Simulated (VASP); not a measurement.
OSZICAR of a VASP run on Mg2Ge (antifluorite):

### OSZICAR
```
       N       E                     dE             d eps       ncg     rms          rms(c)
DAV:   1     0.770503092939E+02    0.77050E+02   -0.88625E+03  2590   0.218E+03
DAV:   2     0.803199814856E+00   -0.76247E+02   -0.73713E+02  2565   0.404E+02
DAV:   3    -0.856080560331E+01   -0.93640E+01   -0.91739E+01  3080   0.968E+01
DAV:   4    -0.882026323455E+01   -0.25946E+00   -0.25937E+00  2810   0.172E+01
DAV:   5    -0.882626356811E+01   -0.60003E-02   -0.60002E-02  3152   0.286E+00    0.323E+00
DAV:   6    -0.842613808942E+01    0.40013E+00   -0.57665E-01  3055   0.426E+00    0.169E+00
DAV:   7    -0.834546848604E+01    0.80670E-01   -0.28474E-01  3115   0.375E+00    0.539E-01
DAV:   8    -0.834623333079E+01   -0.76484E-03   -0.17533E-02  2990   0.230E+00    0.124E-01
DAV:   9    -0.834613782042E+01    0.95510E-04   -0.13933E-03  3190   0.711E-01    0.281E-02
DAV:  10    -0.834615572494E+01   -0.17905E-04   -0.10030E-04  2655   0.861E-02    0.113E-02
DAV:  11    -0.834616147922E+01   -0.57543E-05   -0.15987E-05  2830   0.495E-02    0.388E-03
DAV:  12    -0.834616157254E+01   -0.93325E-07   -0.26186E-06  3190   0.188E-02    0.113E-03
DAV:  13    -0.834616139888E+01    0.17366E-06   -0.18603E-07  2563   0.357E-03    0.471E-04
DAV:  14    -0.834616134555E+01    0.53329E-07   -0.13709E-08  1475   0.153E-03
   1 F= -.83461613E+01 E0= -.83461139E+01  d E =-.949356E-04
```

**Question.** Which electronic solver shows in the log?

**Answer.** It is blocked Davidson (ALGO = Normal, or the opening steps of other solvers). The INCAR had ALGO = Normal.

**Question.** Can the final energy be trusted as converged?

**Answer.** The run converged. It stopped with EDIFF = 1E-7, NELM = 100 (PBE GGA, plane waves, VASP's PBE PAW potentials (set 64)).

The compound is Mg2Ge in the antifluorite structure. This cell was strained or had an atom moved on purpose.
